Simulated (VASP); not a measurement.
```xyz
12
Lattice="5.2851 0.0000 0.0000 0.0000 5.0766 0.0000 0.0000 0.0000 5.1025" Properties=species:S:1:pos:R:3 pbc="T T T"
Zr     0.1606     3.7236     3.8210
Zr     5.1246     1.3530     1.2698
Zr     2.4820     3.7236     1.2698
Zr     2.8031     1.3530     3.8210
O      1.2170     2.3511     2.5539
O      4.0682     2.7255     0.0026
O      1.4256     2.3511     0.0026
O      3.8595     2.7255     2.5539
O      1.9317     4.7323     3.0954
O      3.3535     0.3443     0.5441
O      0.7109     4.7323     0.5441
O      4.5743     0.3443     3.0954
```

The numbers are results of r2SCAN meta-GGA, VASP's PBE PAW potentials (set 64) (plane waves; VASP), not measurements. Settings: 520 eV cut-off, 6×6×6 Γ-centred mesh, Gaussian smearing of 0.010 eV, potentials Zr_sv O.

Q: Predict the energy per atom (σ→0), band gap (on the k-mesh) with the smallest direct gap where there is one.

A: 
| Item | Value |
|---|---|
| band gap (on the k-mesh) | 4.38 eV |
| smallest direct gap (on the k-mesh) | 4.50 eV |
| energy per atom (σ→0) | -15.324 eV/atom |

The absolute energy has meaning only against runs of the same code, potentials and settings.

The structure comes from a computed database's ZrO2 entry (Pca2_1); how it stands against other phases isn't given here. It was relaxed first.
